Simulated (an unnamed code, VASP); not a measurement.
## As: VASP beside the unnamed code

Wanted: the spread between two codes on one cell, functional and k mesh. The cell is taken from a series of runs on this material, whose earlier steps may have relaxed, scaled, displaced or heated it; both programs get it as it stands.

Program: the unnamed code. Level of theory: plane waves, with VASP 6.6.1 beside it; PBE. Results are calculated unless marked as measured.

## Step 1: Set-up

The cell holds 2 atoms: 2 As. Its edges and angles: a = 3.606 Å, b = 3.715 Å, c = 26.580 Å, α = 90.0°, β = 90.0°, γ = 119.0°. Vacuum lies along c.

## Step 2: VASP: zone-centre phonons, PBE, pair 1

Second derivatives magnify differences that forces hide, and they need a tight electronic threshold.

Lines of VASP's logs that name or quote its potential files are left out.

The input, INCAR:

```
SYSTEM = As
PREC = Accurate
ENCUT = 500
EDIFF = 1E-08
NELM = 120
ISMEAR = 0
SIGMA = 0.01
LREAL = .FALSE.
ALGO = Normal
GGA = PE
NBANDS = 11
LORBIT = 11
LWAVE = .FALSE.
LCHARG = .FALSE.
ISIF = 2
IBRION = 8
LASPH = .TRUE.
GGA_COMPAT = .FALSE.
EFERMI = MIDGAP
NELMDL = -8
KPAR = 2
```

The input, POSCAR:

```
As
1.0
    3.6062387400      0.0000000000      0.0000000000
   -1.8031193700      3.2480181353      0.0000000000
    0.0000000000      0.0000000000     26.5800000000
As
2
Direct
    0.3343549064      0.6687098128      0.4020240268
    0.6656450936      0.3312901872      0.3504214209
```

The input, KPOINTS:

```
Automatic mesh
0
Gamma
9 9 1
0 0 0
```

The projector-augmented-wave data sets are As (PBE family, release 64).

Started as:

```bash
mpirun -np 2 vasp_std
```

Numbers of over 12 decimals in the logs are rounded to 6 here.

What it wrote:

```text
[banner, memory and clock lines left out]
running    2 mpi-ranks, on    1 nodes
 distrk:  each k-point on    1 cores,    2 groups
 distr:  one band on    1 cores,    1 groups

 POSCAR found type information on POSCAR As
 POSCAR found :  1 types and       2 ions
 LDA part: xc-table for (Slater+PW92), standard interpolation
 POSCAR, INCAR and KPOINTS ok, starting setup
 FFT: planning ... GRIDC
 FFT: planning ... GRID_SOFT
 FFT: planning ... GRID
 WAVECAR not read
 entering main loop
       N       E                     dE             d eps       ncg     rms          rms(c)
DAV:   1     0.634703619410E+02    0.63470E+02   -0.26939E+03   550   0.558E+02
DAV:   2    -0.267445507591E+01   -0.66145E+02   -0.57896E+02   895   0.907E+01
DAV:   3    -0.928974891614E+01   -0.66153E+01   -0.66021E+01   841   0.398E+01
DAV:   4    -0.936142497511E+01   -0.71676E-01   -0.71655E-01   719   0.487E+00
DAV:   5    -0.936198236832E+01   -0.55739E-03   -0.55739E-03   793   0.461E-01
DAV:   6    -0.936198443860E+01   -0.20703E-05   -0.20702E-05   742   0.255E-02
DAV:   7    -0.936198445721E+01   -0.18615E-07   -0.18639E-07   821   0.232E-03
DAV:   8    -0.936198445727E+01   -0.59117E-10   -0.34350E-10   781   0.125E-04    0.315E+00
DAV:   9    -0.932545131059E+01    0.36533E-01   -0.18384E-02   628   0.730E-01    0.189E+00
DAV:  10    -0.930489041992E+01    0.20561E-01   -0.39935E-02   653   0.108E+00    0.121E-01
DAV:  11    -0.930497564031E+01   -0.85220E-04   -0.18200E-03   763   0.232E-01    0.515E-02
DAV:  12    -0.930488888887E+01    0.86751E-04   -0.28007E-04   728   0.954E-02    0.187E-02
DAV:  13    -0.930487660863E+01    0.12280E-04   -0.25468E-05   774   0.251E-02    0.896E-03
DAV:  14    -0.930489888974E+01   -0.22281E-04   -0.31120E-05   656   0.213E-02    0.618E-03
[...]
DAV:  19    -0.930507421717E+01   -0.94570E-05   -0.50855E-07   739   0.161E-03    0.397E-04
DAV:  20    -0.930508086141E+01   -0.66442E-05   -0.17543E-07   710   0.110E-03    0.174E-04
DAV:  21    -0.930508266694E+01   -0.18055E-05   -0.35441E-08   671   0.475E-04    0.599E-05
DAV:  22    -0.930508372109E+01   -0.10542E-05   -0.20654E-08   687   0.319E-04    0.836E-05
DAV:  23    -0.930508395153E+01   -0.23044E-06   -0.32285E-09   784   0.132E-04    0.152E-05
DAV:  24    -0.930508403395E+01   -0.82428E-07   -0.57424E-10   673   0.677E-05    0.908E-06
DAV:  25    -0.930508405307E+01   -0.19110E-07    0.40208E-10   627   0.296E-05    0.395E-06
DAV:  26    -0.930508405681E+01   -0.37471E-08    0.55149E-10   480   0.105E-05
   1 F= -.93050841E+01 E0= -.93050841E+01  d E =0.000000E+00
 Linear response reoptimize wavefunctions to high precision
DAV:   1    -0.930508405785E+01   -0.10419E-08    0.56533E-10   663   0.518E-06
DAV:   2    -0.930508405779E+01    0.65256E-10    0.57359E-10   434   0.927E-07
 Linear response DOF=           3
 Linear response progress:
  Degree of freedom:   1/  3
       N       E                     dE             d eps       ncg     rms          rms(c)
RMM:   1    -0.390379577313E-01   -0.39038E-01    0.36147E-02  2186   0.106E+00
RMM:   2    -0.378392799706E-01    0.11987E-02   -0.17007E-03  1462   0.244E-01    0.564E-02
RMM:   3    -0.378103867604E-01    0.28893E-04   -0.47769E-05  1464   0.429E-02    0.330E-02
RMM:   4    -0.378017007413E-01    0.86860E-05   -0.15181E-05  1575   0.287E-02    0.353E-03
RMM:   5    -0.377968018568E-01    0.48989E-05   -0.24589E-07  1640   0.459E-03    0.930E-04
RMM:   6    -0.377940295958E-01    0.27723E-05    0.14610E-08  1675   0.117E-03    0.299E-04
RMM:   7    -0.377927949445E-01    0.12347E-05    0.15788E-08  1669   0.534E-04    0.513E-05
RMM:   8    -0.377928626706E-01   -0.67726E-07    0.60061E-09  1748   0.854E-05    0.261E-05
RMM:   9    -0.377928815648E-01   -0.18894E-07    0.20721E-09  1660   0.579E-05    0.500E-06
RMM:  10    -0.377928723353E-01    0.92295E-08   -0.27392E-09  1751   0.152E-05    0.215E-06
 first order change of Fermi-energy  -0.62266E-03
 force on displaced ion       1 direction 1 :  -7.605   0.001   0.001
 Linear response progress:
  Degree of freedom:   2/  3
       N       E                     dE             d eps       ncg     rms          rms(c)
RMM:   1    -0.393699012384E-01   -0.39370E-01    0.39936E-02  1327   0.107E+00
RMM:   2    -0.384238548296E-01    0.94605E-03   -0.17570E-03   906   0.248E-01    0.572E-02
RMM:   3    -0.383977471601E-01    0.26108E-04   -0.55510E-05   877   0.435E-02    0.334E-02
RMM:   4    -0.383920229842E-01    0.57242E-05   -0.18663E-05   961   0.296E-02    0.368E-03
RMM:   5    -0.383849982271E-01    0.70248E-05   -0.64783E-07   988   0.459E-03    0.125E-03
RMM:   6    -0.383807931887E-01    0.42050E-05   -0.85575E-08  1004   0.156E-03    0.374E-04
RMM:   7    -0.383796312326E-01    0.11620E-05   -0.38671E-09  1040   0.436E-04    0.144E-04
RMM:   8    -0.383792978641E-01    0.33337E-06   -0.23259E-09  1046   0.285E-04    0.314E-05
RMM:   9    -0.383793335105E-01   -0.35646E-07   -0.49318E-10  1042   0.734E-05    0.726E-06
RMM:  10    -0.383793166059E-01    0.16905E-07   -0.10523E-10  1079   0.198E-05    0.355E-06
RMM:  11    -0.383793150474E-01    0.15584E-08    0.27884E-10  1025   0.119E-05    0.183E-06
 first order change of Fermi-energy   0.14164E+01
 force on displaced ion       1 direction 2 :  -0.000  -7.035  -0.346
 Linear response progress:
  Degree of freedom:   3/  3
       N       E                     dE             d eps       ncg     rms          rms(c)
RMM:   1    -0.660428185779E-01   -0.66043E-01    0.44069E-02  1244   0.107E+00
RMM:   2    -0.647181804318E-01    0.13246E-02   -0.18245E-03   934   0.245E-01    0.845E-02
RMM:   3    -0.642509990511E-01    0.46718E-03   -0.22510E-04   993   0.728E-02    0.503E-02
RMM:   4    -0.639128398144E-01    0.33816E-03   -0.26286E-04  1031   0.729E-02    0.143E-02
RMM:   5    -0.639449184770E-01   -0.32079E-04   -0.47880E-06  1050   0.138E-02    0.293E-03
RMM:   6    -0.639571676036E-01   -0.12249E-04   -0.55686E-07  1046   0.376E-03    0.161E-03
RMM:   7    -0.639635666047E-01   -0.63990E-05   -0.18727E-07  1024   0.159E-03    0.795E-04
RMM:   8    -0.639703862886E-01   -0.68197E-05   -0.30321E-07  1039   0.172E-03    0.554E-04
RMM:   9    -0.639803772911E-01   -0.99910E-05   -0.57569E-07  1069   0.186E-03    0.238E-04
RMM:  10    -0.639818214422E-01   -0.14442E-05   -0.80244E-08  1089   0.634E-04    0.194E-04
RMM:  11    -0.639822404794E-01   -0.41904E-06   -0.11733E-07  1119   0.694E-04    0.120E-04
RMM:  12    -0.639825948447E-01   -0.35437E-06   -0.92763E-09  1085   0.244E-04    0.389E-05
RMM:  13    -0.639828100152E-01   -0.21517E-06    0.68600E-09  1100   0.253E-04    0.396E-05
RMM:  14    -0.639829006934E-01   -0.90678E-07    0.10367E-07  1084   0.880E-05    0.184E-05
RMM:  15    -0.639829381924E-01   -0.37499E-07    0.12508E-07  1117   0.618E-05    0.139E-05
RMM:  16    -0.639829314756E-01    0.67168E-08    0.12295E-07  1096   0.294E-05    0.243E-06
RMM:  17    -0.639829314054E-01    0.70243E-10    0.40454E-08  1068   0.121E-05    0.216E-06
 first order change of Fermi-energy   0.36948E+01
 force on displaced ion       1 direction 3 :  -0.000  -0.349 -12.215
 Linear response finished
```

From OUTCAR (step 2):

```text
ion  position               nearest neighbor table
   1  0.334  0.669  0.402-   2 2.52   2 2.52   2 2.55
   2  0.666  0.331  0.350-   1 2.52   1 2.52   1 2.55

  LATTYP: Found a base centered orthorhombic cell.
 ALAT       =     3.6062387400
 B/A-ratio  =     1.8013328398
 C/A-ratio  =     7.3705602752

 Subroutine GETGRP returns: Found  4 space group operations
 (whereof  2 operations were pure point group operations)

The static configuration has the point symmetry C_1h.
 The point group associated with its full space group is C_2h.

 Found     25 irreducible k-points:

   k-points           NKPTS =     25   k-points in BZ     NKDIM =     25   number of bands    NBANDS=     11

   dimension x,y,z NGX =    28 NGY =   28 NGZ =  196
   dimension x,y,z NGXF=    56 NGYF=   56 NGZF=  392

   ENCUT  =  500.0 eV  36.75 Ry    6.06 a.u.   6.58  6.77 48.46*2*pi/ulx,y,z

   NELECT =      10.0000    total number of electrons

 k-points in reciprocal lattice and weights: Automatic mesh
   0.00000000  0.00000000  0.00000000       0.012
   0.11111111  0.00000000  0.00000000       0.049
   0.22222222  0.00000000  0.00000000       0.049
   0.33333333  0.00000000  0.00000000       0.049
   0.44444444  0.00000000  0.00000000       0.049
   0.00000000  0.11111111  0.00000000       0.025
   0.11111111  0.11111111  0.00000000       0.049
   0.22222222  0.11111111  0.00000000       0.049
   0.33333333  0.11111111  0.00000000       0.049
[...]
0.00000000  0.44444444  0.00000000       0.025
   0.11111111  0.44444444  0.00000000       0.025

 average (electrostatic) potential at core
       1 -58.2870       2 -58.2870

  Total       -0.1623075     -1.2969499      0.1005862      0.0000000      0.0048701      0.0000000
  in kB       -0.8352594     -6.6743024      0.5176318      0.0000000      0.0250621      0.0000000
  external PRESSURE =      -2.3306433 kB  Pullay stress =       0.0000000 kB

  energy-cutoff  :      500.00
  volume of cell :      311.33
      direct lattice vectors                 reciprocal lattice vectors
     3.606238740  0.000000000  0.000000000     0.277297226  0.153940027  0.000000000
    -1.803119370  3.248018135  0.000000000     0.000000000  0.307880054  0.000000000
     0.000000000  0.000000000 26.580000000     0.000000000  0.000000000  0.037622272

 POSITION                                       TOTAL-FORCE (eV/Angst)
 -----------------------------------------------------------------------------------
      0.00000      2.17198     10.68580         0.000000      0.003466      0.074809
      1.80312      1.07604      9.31420         0.000000     -0.003466     -0.074809
 -----------------------------------------------------------------------------------
    total drift:                               -0.000000      0.000000      0.000000

 Eigenvectors and eigenvalues of the dynamical matrix
 ----------------------------------------------------

   1 f  =    8.935591 THz    56.143974 2PiTHz  298.059234 cm-1    36.954619 meV
             X         Y         Z           dx          dy          dz
      0.000000  2.171982 10.685799     0.000000    0.047155    0.705533
      1.803119  1.076037  9.314201    -0.000000   -0.047155   -0.705533

   2 f  =    7.044080 THz    44.259260 2PiTHz  234.965219 cm-1    29.131961 meV
             X         Y         Z           dx          dy          dz
      0.000000  2.171982 10.685799     0.707107    0.000000   -0.000000
      1.803119  1.076037  9.314201    -0.707107    0.000000   -0.000000

   3 f  =    6.763321 THz    42.495197 2PiTHz  225.600095 cm-1    27.970834 meV
             X         Y         Z           dx          dy          dz
      0.000000  2.171982 10.685799     0.000000    0.705533   -0.047155
      1.803119  1.076037  9.314201    -0.000000   -0.705533    0.047155

   4 f  =    0.000000 THz     0.000001 2PiTHz    0.000004 cm-1     0.000000 meV
             X         Y         Z           dx          dy          dz
      0.000000  2.171982 10.685799     0.194944    0.668429    0.123285
      1.803119  1.076037  9.314201     0.194944    0.668429    0.123285

   5 f  =    0.000000 THz     0.000000 2PiTHz    0.000002 cm-1     0.000000 meV
             X         Y         Z           dx          dy          dz
      0.000000  2.171982 10.685799     0.670019   -0.167406   -0.151822
      1.803119  1.076037  9.314201     0.670019   -0.167406   -0.151822

   6 f/i=    0.000000 THz     0.000000 2PiTHz    0.000000 cm-1     0.000000 meV
             X         Y         Z           dx          dy          dz
      0.000000  2.171982 10.685799    -0.114330    0.158675   -0.679523
      1.803119  1.076037  9.314201    -0.114330    0.158675   -0.679523

 ELASTIC MODULI CONTR FROM IONIC RELAXATION (kBar)
 Direction    XX          YY          ZZ          XY          YZ          ZX
 --------------------------------------------------------------------------------
 XX         -18.8776    -12.2141    -41.1686     -0.0000    -17.6639     -0.0000
 YY         -12.2141    -17.7028    -43.0746      0.0000      9.5236      0.0000
 ZZ         -41.1686    -43.0746   -117.3527      0.0000     -3.3779      0.0000
 XY          -0.0000      0.0000      0.0000     -6.6657     -0.0000    -21.5852
 YZ         -17.6639      9.5236     -3.3779     -0.0000    -61.3243     -0.0000
 ZX          -0.0000      0.0000      0.0000    -21.5852     -0.0000    -69.8983
 --------------------------------------------------------------------------------
```

## Step 3: unnamed code: zone-centre phonons, PBE, pair 1

The unnamed code runs on its PAW soft_1 files.

The same cell, functional and mesh now go to the unnamed code, which takes its cutoff from its data sets.

The input, input.yaml:

```yaml
crystal:
  lattice:
    - [3.60623874, 0.0, 0.0]
    - [-1.80311937, 3.2480181353, 0.0]
    - [0.0, 0.0, 26.58]
  atoms:
    - { symbol: As, position: [0.3343549064, 0.6687098128, 0.4020240268] }
    - { symbol: As, position: [0.6656450936, 0.3312901872, 0.3504214209] }
  periodic: [true, true, false]
kpoints:
  mp_grid: { grid: [9, 9, 1] }
hamiltonian:
  xc: pbe
  pseudopotentials: { kind: paw, paw: { folder: soft_1 } }
scf:
  occupations: { method: fixed }
output:
  eigenvalues: true
phonons:
  method: dfpt
```

Started as:

```bash
dft run input.yaml --threads 4 --pin off --max-ram 16384MiB --backend cpu --events-out ev --progress --plain --runs-dir out
```

What it wrote:

```text
Warning: crystal.symmetry: narrowed to the stabiliser of the run's FFT grids — unitary ops 4 → 2. A phonons.method: dfpt run fills in the rows of the dynamical matrix that it does not solve by its symmetry operations, which is exact only for operations that map its FFT grids onto themselves: filled in by any other, the frequencies could depend on the order in which like atoms are typed, or, by more than the grids' own error, on where the crystal sits among the grids' points. Excluded: 2 operations. The run can therefore solve more perturbations, solve them on more k-points, or both, and cost more. [rest of the remark cut]
Engine: dft, x86_64-unknown-linux-gnu
Pseudopotentials: kind: paw
Pseudopotential: As, paw, valence charge 15, recommended cutoff 420 eV (normal), soft_1/As.paw
Functional definition: PBE
  parameter kappa = 0.804
  parameter beta = 0.066725
  exchange = pbe_x(kappa = kappa, mu = beta*pi^2/3)
  correlation = pbe_c(beta = beta)
Crystal: 2 atoms, lattice volume = 311.335 Å³
Basis set: ecut = 420 eV, 6089 PW (Γ), exchange–correlation on 50×50×360 points (8 copies of the dense FFT grid, shifted against one another)
Bands: 19, of which v1, the nominal top of the filled ones, is band 15 counted from 1 (14 counted from 0)
Symmetry: 4 space group operations
k-points: 25 of 81 (irreducible under 2 space group operations, time reversal used)
Non-local potential: As, projectors of the file, l = 0: 2, l = 1: 2, l = 2: 3, l = 3: 1
PAW form: soft (Blöchl's): semilocal exchange-correlation on the pseudo side does not see the compensation charge
PAW one-centre angular grid: As, 590 points (default); XC on 64 Gauss nodes
Initial density: superposition of atomic densities (neutral atoms: chi_scale 0, normalization atom)
Initial wavefunctions: pseudopotential atomic-orbital guess
Functional: x = pbe(κ = 0.804, μ = 0.219515), c = pbe(β = 0.066725)
iter 1 solved again at ethr=9.26e-4 eV; its pass at ethr=3.10e-3 eV (dr2=2.78e-1 eV) is discarded
SCF iter   1: F=—  HF=-9712.294610 eV  |F-HF|=—  |Δ(HF+E_count)|=         —  Δρ=1.07e-2  dr2=2.80e-1  ethr=9.26e-4  ⟨swp⟩=2.0  Hψ=2982  notcnv=0  defer=39
preconditioner: auto → none  [insulator: Δε(μ)=1.614 eV  Ē_g=9.427 eV  n_scr=14 (ndim 8)  ℏωp=6.7 eV  f_vac=0.788  ε∞_Penn≈1.5]
SCF iter   2: F=—  HF=-9712.256443 eV  |F-HF|=—  |Δ(HF+E_count)|=   3.82e-2  Δρ=5.04e-3  dr2=5.13e-2  ethr=9.26e-4  ⟨swp⟩=2.8  Hψ=618  notcnv=0  defer=50
SCF iter   3: F=—  HF=-9712.252991 eV  |F-HF|=—  |Δ(HF+E_count)|=   3.45e-3  Δρ=6.77e-4  dr2=1.12e-3  ethr=1.71e-4  ⟨swp⟩=2.8  Hψ=726  notcnv=0  defer=50
SCF iter   4: F=—  HF=-9712.252647 eV  |F-HF|=—  |Δ(HF+E_count)|=   3.45e-4  Δρ=2.16e-4  dr2=6.96e-5  ethr=3.75e-6  ⟨swp⟩=3.2  Hψ=1060  notcnv=0  defer=50
SCF iter   5: F=—  HF=-9712.252651 eV  |F-HF|=—  |Δ(HF+E_count)|=   4.67e-6  Δρ=4.81e-5  dr2=2.31e-6  ethr=2.32e-7  ⟨swp⟩=3.3  Hψ=783  notcnv=0  defer=50
SCF iter   6: F=—  HF=-9712.252657 eV  |F-HF|=—  |Δ(HF+E_count)|=   5.51e-6  Δρ=6.75e-6  dr2=1.79e-7  ethr=7.69e-9  ⟨swp⟩=2.7  Hψ=935  notcnv=0  defer=44
SCF iter   7: F=—  HF=-9712.252657 eV  |F-HF|=—  |Δ(HF+E_count)|=   8.14e-8  Δρ=8.26e-7  dr2=1.31e-9  ethr=5.96e-10  ⟨swp⟩=3.0  Hψ=952  notcnv=0  defer=44
SCF iter   8: F=-9712.252657 eV  HF=-9712.252657 eV  |F-HF|=2.07e-10  |Δ(HF+E_count)|=  8.06e-10  Δρ=2.10e-7  dr2=9.42e-11  ethr=1.00e-12  ⟨swp⟩=19.2  Hψ=4531  notcnv=0
SCF 1 converged in 8 iterations: F = -9712.252657 eV  dr2 = 9.42e-11
  greatest PAW one-centre occupation: 0.999 electrons in one spin orbital (limit 2), on the As atom at site 1 (counted from 0), in its partial waves of l = 2
DFPT response loops at Γ: preconditioner auto → none (the input reference at scf.mixing.eps_inf says where Resta's filter doesn't serve); β = 0.50; Broyden in place of MSR1
SCF converged after 8 iterations
Free energy (F): -9712.252657 eV
Harris-Foulkes:  -9712.252657 eV  (|F-HF|=2.07e-10)
Internal energy: -9712.252657 eV  (E = F + TS)
E sigma→0 (E₀):  -9712.252657 eV
Fermi energy:    -5.433806 eV
--- Per-component energies (eV) ---
  E_band       = -914.874136
  E_kinetic    = 191.332436
  E_local      = -43646.036251  (includes V_loc(G=0)·N_el)
  E_nonlocal   = -786.043419
  E_hartree    = 21847.706753
  E_xc         = -139.071300
  E_vxc        = -144.997780  (∫ρ·V_xc dr)
  E_paw        = -4026.742018  (= ΣΔE_a)
  E_vpaw       = -224.542889  (= ΣTr[D̂ρ^β])
  E_aug_tail   = -0.000009  (compensation charges beyond the density's cutoff)
  E_ewald      = 16846.601150
  E_smearing   = -0.000000  (= −TS)
  E_closure    = 0.000000  (closes the sum)
  Σ components = -9712.252657   (vs F -9712.252657, Δ=0.00e0)
--- Band table (eV; the first three rows and the last of 25) ---
  k-point 0: bands = [... 11 lower, -12.4593, -5.8196, -5.6686, -5.4338, -3.8555, -2.1618, -1.9441, -0.4986]
  k-point 1: bands = [... 11 lower, -12.4822, -6.9679, -5.7191, -5.7063, -2.8678, -2.3390, -1.6344, -0.3089]
  k-point 2: bands = [... 11 lower, -12.6998, -8.3382, -6.2739, -5.7147, -3.4081, -1.3736, -1.1172, 0.1276]
  k-point 24: bands = [... 11 lower, -13.7048, -8.6397, -8.4054, -6.0879, -2.3777, -2.2876, -1.0821, 1.3306]
--- Phonons (Γ-DFPT): 6 representative perturbations + reference, on 25 of 81 k-points (Σ response iterations 20) ---
  ASR residual: 1.956e-4 → 0.000e0 eV/Å²; symmetrization residual: 4.147e-6 eV/Å²
  The last average, over the group as it would stand without the narrowing to the FFT grids, took up to 1.776e-15 eV/Å² of the zone centre's force constants
  ASR residual per site (eV/Å²): 1.96e-4 1.95e-4
  Γ frequencies (cm⁻¹): 0.00 0.00 0.00 223.34 232.66 295.17
  non-analytic LO–TO correction: not included (Born effective charges unavailable; polar crystals: no LO–TO splitting at Γ)
```

It took 17 s on 4 threads of Intel Xeon Platinum 8488C (Sapphire Rapids), shared host; peak memory 0.99 GiB.

## Step 4: Side by side

Known differences besides the potentials themselves: fixed occupations in the unnamed code, narrow Gaussian smearing in VASP; the unnamed code cuts the interaction across the vacuum, VASP repeats the sheet without a dipole correction; the data sets hold 30 valence electrons in the unnamed code (on its PAW soft_1 files) and 10 in VASP; the cutoff is 420 eV in the unnamed code and 500 eV in VASP. Total energies have different zeros and are not compared.

The two programs side by side:

```csv
quantity,unnamed code,VASP,difference
optical mode 1 (cm⁻¹),223.3,225.6,-1.00 %
optical mode 2 (cm⁻¹),232.7,235.0,-0.98 %
optical mode 3 (cm⁻¹),295.2,298.1,-0.97 %
```

Modes are paired by rising frequency, not by their patterns, so a pair may set unlike modes beside each other; they are those without the splitting of longitudinal modes. Where the cell holds vacuum, a pressure given here is an average over it and none of the material.

[end of part 1 of 2]

[Lines on the potential files, build, host, timing and source positions are cut from VASP's logs without a mark.]

[Logs are printed without paths, hosts, clocks, repeated set-up lines and the standing remarks that a program may print on its own settings, such as how far it seeks lower states.]

[Hosts, paths, dates, database ids (printed as entryN), source tags and the programs' standing remarks are cut or masked in the printed files.]

[VASP runs that did not converge can be left out without a line of their own.]
